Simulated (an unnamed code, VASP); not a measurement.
# LiZnF3: VASP beside the unnamed code, part 2 of 2

One calculation is typed for both programs; each brings its own data sets. How far apart do they land? The cell is generated by rule, not measured, and may not be a known phase. Of the first pair: The two relaxations start from unlike cells of this crystal (the structure described is the unnamed code's start), so only their ends are compared.

VASP 6.6.1 and the unnamed code.

So far: Starting point; the unnamed code: relaxation of cell and atoms, PBEsol, pair 1.

## Step 3: VASP: relaxation of cell and atoms, PBEsol, pair 1

Level of this step: PBEsol; plane waves and PAW (Li_sv, Zn, F); invented cell (VASP).

Its own start cell and the same functional and mesh now go to VASP, with its own data sets.

Lines of VASP's logs that name or quote its potential files are left out.

The input, INCAR:

```
SYSTEM = LiZnF3
PREC = Accurate
ENCUT = 750
EDIFF = 1E-07
NELM = 120
ISMEAR = 0
SIGMA = 0.01
LREAL = .FALSE.
ALGO = Normal
GGA = PS
NBANDS = 46
LORBIT = 11
LWAVE = .FALSE.
LCHARG = .FALSE.
ISIF = 3
IBRION = 2
NSW = 80
EDIFFG = -0.005
LASPH = .TRUE.
GGA_COMPAT = .FALSE.
NELMIN = 4
EFERMI = MIDGAP
KPAR = 2
```

The input, POSCAR:

```
LiZnF3
1.0
    3.9452109155      3.9452109155      0.0000000000
    3.9452109155      0.0000000000      3.9452109155
    4.1111307454     -0.1659198299     -4.1111307454
Li Zn F
2 2 6
Direct
    0.1463513892      0.9268243054      0.7804729162
    0.8536486108      0.5731756946      0.7195270838
    0.5000000000      0.2500000000      0.7500000000
    0.5000000000      0.7500000000      0.2500000000
    0.5318595242      0.9676152230      0.9686657285
    0.4681404758      0.5323847770      0.5313342715
    0.9989494944      0.5005252528      0.9686657285
    0.0010505056      0.9994747472      0.5313342715
    0.4681404758      0.9994747472      0.5313342715
    0.5318595242      0.5005252528      0.9686657285
```

The input, KPOINTS:

```
Automatic mesh
0
Gamma
6 6 6
0 0 0
```

The projector-augmented-wave data sets are Li_sv, Zn and F (PBE family, release 64).

The run is started by

```console
$ mpirun -np 2 vasp_std
```

Numbers of over 12 decimals in the logs are rounded to 6 here.

The log of the run:

```text
[banner, memory and clock lines left out]
running    2 mpi-ranks, on    1 nodes
 distrk:  each k-point on    1 cores,    2 groups
 distr:  one band on    1 cores,    1 groups

 POSCAR found type information on POSCAR LiZnF
 POSCAR found :  3 types and      10 ions
|                                                                             |
|               ----> ADVICE to this user running VASP <----                  |
|                                                                             |
|     You enforced a specific xc type in the INCAR file but a different       |
|     [... a line on the potential file left out ...]
|     I HOPE YOU KNOW WHAT YOU ARE DOING!                                     |
|                                                                             |

 LDA part: xc-table for (Slater+PW92), standard interpolation
 POSCAR, INCAR and KPOINTS ok, starting setup
 FFT: planning ... GRIDC
 FFT: planning ... GRID_SOFT
 FFT: planning ... GRID
 WAVECAR not read
 entering main loop
       N       E                     dE             d eps       ncg     rms          rms(c)
DAV:   1     0.104714968949E+04    0.10471E+04   -0.43182E+04  2944   0.241E+03
DAV:   2     0.107287366369E+03   -0.93986E+03   -0.88649E+03  3216   0.614E+02
DAV:   3    -0.368356261914E+02   -0.14412E+03   -0.14257E+03  3188   0.228E+02
DAV:   4    -0.464806271904E+02   -0.96450E+01   -0.95772E+01  4526   0.507E+01
DAV:   5    -0.469840629846E+02   -0.50344E+00   -0.50167E+00  4618   0.841E+00    0.152E+01
DAV:   6    -0.428770099790E+02    0.41071E+01   -0.11859E+01  4146   0.420E+01    0.922E+00
DAV:   7    -0.429275198400E+02   -0.50510E-01   -0.28991E+00  3326   0.977E+00    0.603E+00
DAV:   8    -0.429811518625E+02   -0.53632E-01   -0.12437E+00  4102   0.213E+01    0.241E+00
DAV:   9    -0.429073090644E+02    0.73843E-01   -0.19875E-01  4470   0.121E+01    0.101E+00
DAV:  10    -0.429055566698E+02    0.17524E-02   -0.24989E-01  4630   0.113E+01    0.643E-01
DAV:  11    -0.429053062127E+02    0.25046E-03   -0.59738E-02  4276   0.389E+00    0.103E-01
DAV:  12    -0.429063254255E+02   -0.10192E-02   -0.67846E-03  3504   0.467E-01    0.603E-02
DAV:  13    -0.429064209933E+02   -0.95568E-04   -0.49274E-04  3606   0.658E-01    0.415E-02
DAV:  14    -0.429064315871E+02   -0.10594E-04   -0.22685E-04  4510   0.233E-01    0.859E-03
DAV:  15    -0.429064365117E+02   -0.49246E-05   -0.71752E-05  3546   0.897E-02    0.831E-03
DAV:  16    -0.429064370991E+02   -0.58744E-06   -0.33613E-06  3314   0.131E-02    0.651E-03
DAV:  17    -0.429064365088E+02    0.59035E-06   -0.24559E-06  4172   0.507E-02    0.173E-03
DAV:  18    -0.429064365871E+02   -0.78284E-07   -0.88448E-07  3330   0.520E-03
   1 F= -.42906437E+02 E0= -.42906437E+02  d E =-.429064E+02
 curvature:   0.00 expect dE= 0.000E+00 dE for cont linesearch  0.000E+00
 trial: gam= 0.00000 g(F)=  0.295E-05 g(S)=  0.853E-04 ort = 0.000E+00 (trialstep = 0.100E+01)
 search vector abs. value=  0.882E-04
 bond charge predicted
       N       E                     dE             d eps       ncg     rms          rms(c)
DAV:   1    -0.429072414969E+02   -0.80499E-03   -0.15147E-02  3772   0.128E+00    0.218E-01
DAV:   2    -0.429065466442E+02    0.69485E-03   -0.28089E-03  3626   0.474E-01    0.643E-02
DAV:   3    -0.429065022829E+02    0.44361E-04   -0.81384E-05  4210   0.198E-01    0.347E-02
DAV:   4    -0.429064850942E+02    0.17189E-04   -0.30710E-05  4788   0.975E-02    0.683E-03
DAV:   5    -0.429064853419E+02   -0.24774E-06   -0.12524E-05  3884   0.408E-02    0.221E-03
DAV:   6    -0.429064853392E+02    0.27076E-08   -0.52909E-07  3120   0.164E-02
   2 F= -.42906485E+02 E0= -.42906485E+02  d E =-.487521E-04
 trial-energy change:   -0.000049  1 .order   -0.000050   -0.000088   -0.000012
 step:   1.1861(harm=  1.1605)  dis= 0.00010  next Energy=   -42.906486 (dE=-0.499E-04)
 reached required accuracy - stopping structural energy minimisation
```

From OUTCAR (step 3):

```text
ion  position               nearest neighbor table
   1  0.146  0.927  0.780-   8 1.93   6 1.93   9 1.93   4 2.57
   2  0.854  0.573  0.720-   7 1.93   5 1.93  10 1.93   4 2.57
   3  0.500  0.250  0.750-   5 2.02   6 2.02   9 2.02  10 2.02   8 2.02   7 2.02
   4  0.500  0.750  0.250-   7 2.03   8 2.03   9 2.03  10 2.03   5 2.03   6 2.03   1 2.57   2 2.57

  LATTYP: Found a trigonal (rhomboedric) cell.
 ALAT       =     5.8163838767
 COS(alpha) =     0.5399189685

 Subroutine GETGRP returns: Found 12 space group operations
 (whereof  6 operations were pure point group operations)

The static configuration has the point symmetry C_3v.
 The point group associated with its full space group is D_3d.

 Found     32 irreducible k-points:

   k-points           NKPTS =     32   k-points in BZ     NKDIM =     32   number of bands    NBANDS=     46

   dimension x,y,z NGX =    50 NGY =   50 NGZ =   54
   dimension x,y,z NGXF=   100 NGYF=  100 NGZF=  108

   ENCUT  =  750.0 eV  55.12 Ry    7.42 a.u.  12.46 12.46 12.99*2*pi/ulx,y,z

   NELECT =      72.0000    total number of electrons

 k-points in reciprocal lattice and weights: Automatic mesh
   0.00000000  0.00000000  0.00000000       0.005
   0.16666667  0.00000000  0.00000000       0.028
   0.33333333  0.00000000 -0.00000000       0.028
   0.50000000  0.00000000  0.00000000       0.014
   0.00000000  0.16666667  0.00000000       0.028
   0.33333333  0.16666667  0.00000000       0.056
   0.50000000  0.16666667  0.00000000       0.056
   0.00000000  0.33333333  0.00000000       0.028
   0.16666667  0.33333333  0.00000000       0.028
[...]
-0.16666667  0.16666667  0.33333333       0.028
   0.00000000  0.00000000  0.50000000       0.005

 average (electrostatic) potential at core
       1 -63.8601       2 -63.8601       3 -37.1751       4 -37.4323       5 -78.9857
       6 -78.9857       7 -78.9857       8 -78.9857       9 -78.9857      10 -78.9857

 E-fermi :   0.1517

 k-point     1 :       0.0000    0.0000    0.0000
  band No.  band energies     occupation
    ...
     32      -3.1368      2.00000
     33      -3.1368      2.00000
     34      -2.9572      2.00000
     35      -1.6356      2.00000
     36      -1.6356      2.00000
     37       1.9345      0.00000
     38       6.1297      0.00000
     39       6.5776      0.00000
     40       8.3200      0.00000
     41       8.3767      0.00000
    ...

 k-point     2 :       0.1667    0.0000    0.0000
  band No.  band energies     occupation
    ...
     32      -3.1979      2.00000
     33      -3.1919      2.00000
     34      -3.0144      2.00000
     35      -2.0542      2.00000
     36      -1.6347      2.00000
     37       2.4187      0.00000
     38       6.2511      0.00000
     39       6.6155      0.00000
     40       7.5030      0.00000
     41       7.8851      0.00000
    ...

 k-point     3 :       0.3333    0.0000   -0.0000
  band No.  band energies     occupation
    ...
     32      -3.3384      2.00000
     33      -3.1946      2.00000
     34      -3.0510      2.00000
     35      -3.0185      2.00000
     36      -1.6324      2.00000
     37       3.5802      0.00000
     38       6.1749      0.00000
     39       6.6482      0.00000
     40       7.0580      0.00000
     41       7.3811      0.00000
    ...

  Total       -0.0005234     -0.0005234     -0.0005234     -0.0149740      0.0149740     -0.0149740
  in kB       -0.0064166     -0.0064166     -0.0064166     -0.1835751      0.1835751     -0.1835751
  external PRESSURE =      -0.0064166 kB  Pullay stress =       0.0000000 kB

  energy-cutoff  :      750.00
  volume of cell :      130.69
      direct lattice vectors                 reciprocal lattice vectors
     3.946027806  3.946027806 -0.000000000     0.005041563  0.248377837 -0.005041563
     3.946027806 -0.000000000  3.946027806     0.124188919 -0.124188919  0.129230482
     4.112998763 -0.166970957 -4.112998763     0.119147356 -0.119147356 -0.119147356

 POSITION                                       TOTAL-FORCE (eV/Angst)
 -----------------------------------------------------------------------------------
      7.44491      0.44714      0.44714        -0.001674      0.001674      0.001674
      8.58965      3.24843     -0.69760         0.001674     -0.001674     -0.001674
      6.04427      1.84779     -2.09824         0.000000      0.000000      0.000000
      5.96078      1.93127      1.93127         0.000000      0.000000      0.000000
      9.90100      1.93708     -0.16596        -0.002167      0.002167     -0.000142
      6.13356      1.75849     -0.08449         0.002167     -0.002167      0.000142
      9.90100      3.78006     -2.00895        -0.002167     -0.000142      0.002167
      6.13356     -0.08449      1.75849         0.002167      0.000142     -0.002167
      7.97655      1.75849      1.75849        -0.000142     -0.002167     -0.002167
      8.05802      1.93708     -2.00895         0.000142      0.002167      0.002167
 -----------------------------------------------------------------------------------
    total drift:                                0.000000     -0.000000     -0.000000

  FREE ENERGIE OF THE ION-ELECTRON SYSTEM (eV)
  ---------------------------------------------------
  free  energy   TOTEN  =       -42.9064853392 eV

  energy  without entropy=      -42.9064853392  energy(sigma->0) =      -42.90648534

 reached required accuracy - stopping structural energy minimisation

 total charge
# of ion       s       p       d       tot
------------------------------------------
    1        2.010   0.042   0.000   2.051
    2        2.010   0.042   0.000   2.051
    3        0.345   0.381   9.959  10.685
    4        0.347   0.373   9.950  10.670
    5        1.726   4.363   0.000   6.089
    6        1.726   4.363   0.000   6.089
    7        1.726   4.363   0.000   6.089
    8        1.726   4.363   0.000   6.089
    9        1.726   4.363   0.000   6.089
   10        1.726   4.363   0.000   6.089
--------------------------------------------------
tot         15.068  27.013  19.909  61.990

[... 3 further parts left out ...]
```

CONTCAR:

```
LiZnF3
   1.00000000000000
     3.9460278062398855    3.9460278062398855   -0.0000000000000000
     3.9460278062398855   -0.0000000000000000    3.9460278062398855
     4.1129987630815545   -0.1669709568416704   -4.1129987630815545
  Li              Zn              F
     2     2     6
Direct
     0.1463398081188562    0.9268300959405683    0.7804902878217121
     0.8536601918811437    0.5731699040594317    0.7195097121782879
     0.5000000000000000    0.2500000000000000    0.7500000000000000
     0.5000000000000000    0.7500000000000000    0.2500000000000000
     0.5318809790876332    0.9675834175711828    0.9686546241535561
     0.4681190209123668    0.5324165824288172    0.5313453758464439
     0.9989287933176250    0.5005356033411911    0.9686546241535561
     0.0010712066823750    0.9994643966588089    0.5313453758464439
     0.4681190209123668    0.9994643966588089    0.5313453758464439
     0.5318809790876332    0.5005356033411911    0.9686546241535561
```

The run keeps the 12 symmetry operations of its start, so it cannot find a distortion of lower symmetry.

## Step 4: Side by side

Known differences besides the potentials themselves: fixed occupations in the unnamed code, narrow Gaussian smearing in VASP; the cutoff is 420 eV in the unnamed code and 750 eV in VASP; the unnamed code makes its cores anew for this functional, VASP keeps those of its PBE data sets; the unnamed code adds a Pulay correction to the stress that steers its cell, VASP none. Total energies have different zeros and are not compared.

The two programs side by side:

```tsv
quantity	unnamed code	VASP	difference
volume (Å³)	130.33	130.69	-0.27 %
edge a after relaxation, in the typed setting (Å)	5.574	5.580	-0.12 %
edge c after relaxation, in the typed setting (Å)	5.816	5.819	-0.06 %
```

## Step 5: VASP: relaxation of cell and atoms, PBEsol, pair 2

The relaxed volume is the usual yardstick between codes: in a stiff, nearly cubic crystal its relative difference is about their pressure difference at one cell divided by the bulk modulus. Its start cell is another than that of the pair before, and may be another structure of the material.

INCAR is that of step 3.

The input, POSCAR:

```
LiZnF3
1.0
   -2.7709610000      3.8242970000      2.5210020000
    2.7709610000     -3.8242970000      2.5210020000
    2.7709610000      3.8242970000     -2.5210020000
Li Zn F
2 2 6
Direct
    0.8033344818      0.0533345471      0.7499999346
    0.1966657166      0.9466656512      0.2500000654
    0.0000000000      0.5000000000      0.5000000000
    0.5000000000      0.5000000000      0.0000000000
    0.2066788479      0.5855945263      0.2045602348
    0.7933211521      0.4144054737      0.7954397652
    0.8810342915      0.0021186131      0.2954397652
    0.1189657085      0.9978813869      0.7045602348
    0.5714891679      0.3214892332      0.2499999346
    0.4285107014      0.6785107668      0.7499999346
```

KPOINTS is that of step 3.

The run is started by

```console
$ mpirun -np 2 vasp_std
```

The log of the run:

```text
[banner, memory and clock lines left out]
running    2 mpi-ranks, on    1 nodes
[...]
[... a notice as in an earlier step ...]

 LDA part: xc-table for (Slater+PW92), standard interpolation
 POSCAR, INCAR and KPOINTS ok, starting setup
[...]
entering main loop
       N       E                     dE             d eps       ncg     rms          rms(c)
DAV:   1     0.107447680342E+04    0.10745E+04   -0.44016E+04  6264   0.256E+03
DAV:   2     0.104153322397E+03   -0.97032E+03   -0.91885E+03  6688   0.648E+02
DAV:   3    -0.380683744378E+02   -0.14222E+03   -0.14052E+03  6776   0.233E+02
DAV:   4    -0.474524105955E+02   -0.93840E+01   -0.93254E+01  9594   0.506E+01
[...]
DAV:  15    -0.439857711377E+02    0.28399E-05   -0.46101E-05  8676   0.158E-01    0.268E-03
DAV:  16    -0.439857712158E+02   -0.78117E-07   -0.23048E-06  8400   0.125E-02    0.197E-03
DAV:  17    -0.439857711717E+02    0.44060E-07   -0.64396E-07  6772   0.164E-02
   1 F= -.43985771E+02 E0= -.43985771E+02  d E =-.439858E+02
[... from here on, the cycles between the ionic steps are left out ...]
   2 F= -.44008389E+02 E0= -.44008389E+02  d E =-.226182E-01
  16 F= -.44167928E+02 E0= -.44167928E+02  d E =-.237378E-01
  17 F= -.44168667E+02 E0= -.44168667E+02  d E =-.244762E-01
  18 F= -.44170077E+02 E0= -.44170077E+02  d E =-.141050E-02
  19 F= -.44170171E+02 E0= -.44170171E+02  d E =-.150430E-02
  20 F= -.44170179E+02 E0= -.44170179E+02  d E =-.151242E-02
  21 F= -.44170490E+02 E0= -.44170490E+02  d E =-.310451E-03
  22 F= -.44170492E+02 E0= -.44170492E+02  d E =-.312706E-03
  23 F= -.44170492E+02 E0= -.44170492E+02  d E =-.312950E-03
  24 F= -.44170554E+02 E0= -.44170554E+02  d E =-.615157E-04
  25 F= -.44170570E+02 E0= -.44170570E+02  d E =-.780674E-04
[...]
reached required accuracy - stopping structural energy minimisation
```

OUTCAR, selected parts (step 5):

```text
  Total        0.0170440      0.0096401     -0.0102587     -0.0069255      0.0000000      0.0000000
  in kB        0.2539276      0.1436219     -0.1528369     -0.1031779      0.0000000      0.0000000
  external PRESSURE =       0.0815709 kB  Pullay stress =       0.0000000 kB

 POSITION                                       TOTAL-FORCE (eV/Angst)
 -----------------------------------------------------------------------------------
      0.21399      5.66813      0.00220        -0.000000      0.000000      0.000215
      2.67617     -1.78275      2.59117         0.000000      0.000000     -0.000215
      2.74750      0.10662      0.00000        -0.000000      0.000000      0.000000
      0.00000      0.00000      2.59336        -0.000000      0.000000      0.000000
      1.74997     -0.47915      1.67246         0.000220      0.000100     -0.001422
      1.14020      4.36452      0.92090        -0.000220     -0.000100      0.001422
     -1.60731      4.25790      1.67246        -0.000220     -0.000100     -0.001422
      4.49747     -0.37252      0.92090         0.000220      0.000100      0.001422
      0.07133      1.88937      1.84142        -0.000000      0.000000      0.002311
      2.81883      1.99600      0.75194         0.000000     -0.000000     -0.002311
 -----------------------------------------------------------------------------------
    total drift:                               -0.002615      0.004461      0.002032

  FREE ENERGIE OF THE ION-ELECTRON SYSTEM (eV)
  ---------------------------------------------------
  free  energy   TOTEN  =       -44.1705701219 eV

  energy  without entropy=      -44.1705701219  energy(sigma->0) =      -44.17057012

[... 1 part as in an earlier step ...]

[... 3 further parts left out ...]
[key lines of the parts left out:]
E-fermi :   1.0469
```

## Step 6: unnamed code: relaxation of cell and atoms, PBEsol, pair 2

The same cell, functional and mesh now go to the unnamed code, which takes its cutoff from its data sets.

The cell is taken from a series of runs on this material, whose earlier steps may have relaxed, scaled, displaced or heated it; both programs get it as it stands.

The input, input.yaml:

```yaml
crystal:
  lattice:
    - [-2.7709608286, 3.8242968089, 2.5210024937]
    - [2.7709608286, -3.8242968089, 2.5210024937]
    - [2.7709608286, 3.8242968089, -2.5210024937]
  atoms:
    - { symbol: Li, position: [0.8033345252, 0.0533345252, 0.75] }
    - { symbol: Li, position: [0.1966654748, 0.9466654748, 0.25] }
    - { symbol: Zn, position: [0.0, 0.5, 0.5] }
    - { symbol: Zn, position: [0.5, 0.5, 0.0] }
    - { symbol: F, position: [0.2066788458, 0.5855945646, 0.2045602798] }
    - { symbol: F, position: [0.7933211542, 0.4144054354, 0.7954397202] }
    - { symbol: F, position: [0.8810342848, 0.002118566, 0.2954397202] }
    - { symbol: F, position: [0.1189657152, -0.002118566, 0.7045602798] }
    - { symbol: F, position: [0.5714891963, 0.3214891963, 0.25] }
    - { symbol: F, position: [0.4285108037, 0.6785108037, 0.75] }
kpoints:
  mp_grid: { grid: [6, 6, 6] }
hamiltonian:
  xc: pbesol
  pseudopotentials: { kind: paw, paw: { folder: soft_1 }, xc_functional: pbe }
scf:
  occupations: { method: fixed }
output:
  forces: true
  stress: true
  eigenvalues: true
relax:
  adjacent_minimum: "off"
  f_tol: 0.002
  max_steps: 120
  cell: { stress_tol: 0.03 }
```

The run is started by

```console
$ dft run input.yaml --threads 4 --pin off --max-ram 16384MiB --backend cpu --events-out ev --progress --plain --runs-dir out
```

The log of the run:

```text
[...]
Crystal: 10 atoms, lattice volume = 106.860 Å³
Basis set: ecut = 420 eV, 2065 PW (Γ), exchange–correlation on 72×72×72 points (8 copies of the dense FFT grid, shifted against one another)
Bands: 46, of which v1, the nominal top of the filled ones, is band 36 counted from 1 (35 counted from 0)
Symmetry: 4 space group operations
[...]
k-points: 68 of 216
[...]
- { symbol: Zn, position: [0.500000, 0.500000, 3.5678681770472137e-19] }
    - { symbol: F, position: [0.249958, 0.644239, 0.249918] }
    - { symbol: F, position: [0.750042, 0.355761, 0.750082] }
    - { symbol: F, position: [0.894322, 4.008926643989108e-5, 0.250082] }
    - { symbol: F, position: [0.105678, -4.008926643994659e-5, 0.749918] }
    - { symbol: F, position: [0.605644, 0.355644, 0.25] }
    - { symbol: F, position: [0.394356, 0.644356, 0.750000] }
[key lines of the parts left out:]
SCF converged after 6 iterations
Free energy (F): -11779.044335 eV
Fermi energy:    2.751431 eV
P = ⅓ Tr σ = 0.0028 GPa (0.028 kbar)
```

Wall time 50 s (4 threads of Intel Xeon Platinum 8375C at 2.90GHz (Ice Lake), shared host); peak memory 0.68 GiB.

## Step 7: Differences

Compared:

```tsv
quantity	unnamed code	VASP	difference
volume (Å³)	107.36	107.54	-0.17 %
edge a after relaxation, in the typed setting (Å)	5.184	5.196	-0.23 %
edge c after relaxation, in the typed setting (Å)	5.499	5.493	+0.11 %
```

Found at a tolerance of 0.01 Å, the end structures differ in symmetry: R-3c in the unnamed code, C2/c in VASP; the atoms lie within 0.05 Å of each other, which can come from where the walks stopped or from unlike electronic states.

## Step 8: Results

```
difference in volume (relaxation of cell and atoms, PBEsol, pair 1)                                        : -0.27 %
difference in edge a after relaxation, in the typed setting (relaxation of cell and atoms, PBEsol, pair 2) : -0.23 %
```

The difference in volume is -0.27 % (relaxation of cell and atoms, PBEsol, pair 1), within the 1.2 % picked in this series as the mark of a large difference, as far as the stopping tolerances let one tell. VASP runs on this material, other cells and data sets included, that failed, so that no pair exists: relaxation of cell and atoms, PBEsol (timeout). Such differences can come from data sets, numerical settings and the points named under the comparisons, not from the functional's error against experiment.

[Lines on the potential files, build, host, timing and source positions are cut from VASP's logs without a mark.]

[Logs are printed without paths, hosts, clocks, repeated set-up lines and the standing remarks that a program may print on its own settings, such as how far it seeks lower states.]

[Hosts, paths, dates, database ids (printed as entryN), source tags and the programs' standing remarks are cut or masked in the printed files.]

[VASP runs that did not converge can be left out without a line of their own.]
